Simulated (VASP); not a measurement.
These are PBE GGA, VASP's PBE PAW potentials (set 64) (plane waves; VASP) values and carry that method's errors.

VASP input:

File KPOINTS:
```
Regular mesh
0
Gamma
  11 11 1
```

### POSCAR
```
Al(111) slab
1
    2.8537174417     0.0000000000     0.0000000000
   -1.4268587208     2.4713918367     0.0000000000
    0.0000000000     0.0000000000    24.2674868522
Al
4
Direct
  0.0000000000   0.0000000000   0.3530808844
  0.6666670000   0.3333330000   0.4507503020
  0.3333330000   0.6666670000   0.5492496980
  0.0000000000   0.0000000000   0.6469191156
```

**INCAR**
```
! general
SYSTEM = Al(111) slab
PREC   = Normal
ENCUT  = 400
LREAL  = F
LASPH  = T   ! aspherical one-centre terms

! electronic loop
EDIFF  = 1E-6   ! SCF stop (eV)
NELM   = 100   ! most electronic steps
NELMIN = 4
ALGO   = Normal

! smearing
ISMEAR = 1   ! Methfessel-Paxton
SIGMA  = 0.1

! functional
GGA    = PE   ! PBE

! output
LWAVE  = F
LCHARG = F
LORBIT = 11
LVHAR  = T

! other
LDIPOL = T
IDIPOL = 3
DIPOL  = 0.5 0.5 0.5
```

POTCAR, in this order: Al (PBE.64 set). Program: vasp_std. Read from the step before: WAVECAR.

The resulting files:

**OSZICAR**
```
       N       E                     dE             d eps       ncg     rms          rms(c)
DAV:   1    -0.142256626426E+02   -0.14226E+02   -0.77044E-06   374   0.141E-02    0.201E-03
DAV:   2    -0.142256619033E+02    0.73933E-06   -0.71166E-06   354   0.136E-02    0.101E-03
DAV:   3    -0.142256618614E+02    0.41871E-07   -0.47938E-07   250   0.500E-03    0.510E-04
DAV:   4    -0.142256618560E+02    0.54330E-08   -0.11858E-07   258   0.264E-03
   1 F= -.14225662E+02 E0= -.14224862E+02  d E =-.239946E-02
```

File OUTCAR:
```
------------------------ aborting loop because EDIFF is reached ----------------------------------------
  FORCE on cell =-STRESS in cart. coord.  units (eV):
  Direction    XX          YY          ZZ          XY          YZ          ZX
  --------------------------------------------------------------------------------------
  Total       -1.5224387     -1.5224388     -0.0475167     -0.0000000      0.0000000      0.0000000
  in kB      -14.2519085    -14.2519089     -0.4448155     -0.0000000      0.0000000      0.0000000
  external PRESSURE =      -9.6495443 kB  Pullay stress =       0.0000000 kB
  volume of cell :      171.15
      direct lattice vectors                 reciprocal lattice vectors
     2.853717442  0.000000000  0.000000000     0.350420117  0.202315146  0.000000000
    -1.426858721  2.471391837  0.000000000     0.000000000  0.404630292  0.000000000
     0.000000000  0.000000000 24.267486852     0.000000000  0.000000000  0.041207398
 POSITION                                       TOTAL-FORCE (eV/Angst)
 -----------------------------------------------------------------------------------
      0.00000      0.00000      8.56839        -0.000000      0.000000     -0.001954
      1.42686      0.82380     10.93858        -0.000000      0.000000      0.021104
     -0.00000      1.64760     13.32891         0.000000     -0.000000     -0.021104
      0.00000      0.00000     15.69910        -0.000000      0.000000      0.001954
 -----------------------------------------------------------------------------------
    total drift:                               -0.000000     -0.000000      0.000000
  FREE ENERGIE OF THE ION-ELECTRON SYSTEM (eV)
  ---------------------------------------------------
  free  energy   TOTEN  =       -14.2256618560 eV

  energy  without entropy=      -14.2232623910  energy(sigma->0) =      -14.22486203

 total charge

# of ion       s       p       d       tot
------------------------------------------
    1        0.454   0.305   0.000   0.759
    2        0.434   0.332   0.000   0.766
    3        0.434   0.332   0.000   0.766
    4        0.454   0.305   0.000   0.759
--------------------------------------------------
tot          1.776   1.274   0.000   3.050
```
(Selected blocks of OUTCAR.)

**OUTCAR**
```
 val. band max:        0.6035028673   @ k =   0.4545   0.0909   0.0000

 cond. band min:       0.6914120719   @ k =   0.2727   0.2727   0.0000


 Fermi energy:         0.6690632040

 k-point     1 :       0.0000    0.0000    0.0000
  band No.  band energies     occupation
      1     -10.0750      2.00000
      2      -9.0854      2.00000
      3      -7.4731      2.00000
      4      -5.3598      2.00000
      5      -2.8359      2.00000
      6      -0.0427      2.00000
      7       2.5863     -0.00000
      8       4.1494      0.00000
      9       4.6128      0.00000
     10       5.7054      0.00000

 k-point     2 :       0.0909    0.0000    0.0000
  band No.  band energies     occupation
      1      -9.8751      2.00000
      2      -8.8866      2.00000
      3      -7.2756      2.00000
      4      -5.1627      2.00000
      5      -2.6478      2.00000
      6       0.1446      2.00000
      7       2.7723      0.00000
      8       4.3444      0.00000
      9       4.8120      0.00000
     10       5.8995      0.00000

 k-point     3 :       0.1818   -0.0000    0.0000
  band No.  band energies     occupation
      1      -9.2773      2.00000
      2      -8.2918      2.00000
      3      -6.6852      2.00000
      4      -4.5742      2.00000
      5      -2.0844      2.00000
      6       0.6988      0.52120
      7       3.2993      0.00000
      8       4.8795      0.00000
      9       5.3496      0.00000
     10       5.6170      0.00000

 k-point     4 :       0.2727    0.0000    0.0000
  band No.  band energies     occupation
      1      -8.2864      2.00000
      2      -7.3064      2.00000
      3      -5.7078      2.00000
      4      -3.6051      2.00000
      5      -1.1527      2.00000
      6       1.4819     -0.00000
      7       2.3984     -0.00000
      8       3.2510      0.00000
      9       4.2685      0.00000
     10       4.8468      0.00000

 k-point     5 :       0.3636    0.0000    0.0000
...
```

The cell is a thin slab with vacuum, built from Al (fcc): (111) face.
